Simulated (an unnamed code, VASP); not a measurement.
**HfW: VASP beside the unnamed code**

```xyz
4
Lattice="0.0000 3.3692 3.3692 3.3692 0.0000 3.3692 3.3692 3.3692 0.0000" Properties=species:S:1:pos:R:3 pbc="T T T"
Hf    3.3692    3.3692    3.3692
Hf    5.0538    5.0538    5.0538
W     0.0000    0.0000    0.0000
W     1.6846    1.6846    1.6846
```

Alike in both runs: task relaxation of cell and atoms; functional PBE; k mesh 4 × 4 × 4; occupations gaussian, width 0.1 eV; no spin polarisation.

|  | VASP | unnamed code |
| --- | --- | --- |
| version | VASP 6.6.1 | unnamed code |
| potentials or method | VASP PAW PBE potentials, release 64 (Hf_pv, W_sv) | scalar-relativistic, plane waves, PAW |
| plane-wave cutoff (eV) | 600 | 420 |
| valence electrons in the cell | 48 | 80 |

|  | VASP | unnamed code | unnamed code less VASP |
| --- | --- | --- | --- |
| gap on the k mesh at the Fermi level, each at its own relaxed structure (eV) | none | none | - |
| relaxed volume (Å³/atom) | 18.44 | 18.46 | +0.015 |
| relaxed cell length with the largest relative difference (Å) | 4.707 | 4.709 | +0.0013 |
| energy change over the relaxation (meV/atom) | -14 | -13 | +1.5 |

A gap of «none» marks a metal or a gap that the smearing closes. The two sets of potentials don't hold the same shells in valence.

Caveats: the k mesh is coarse (spacing up to 0.40 Å⁻¹), so the values aren't converged. The runs have no spin-orbit coupling, so splittings on Hf, W are missing.
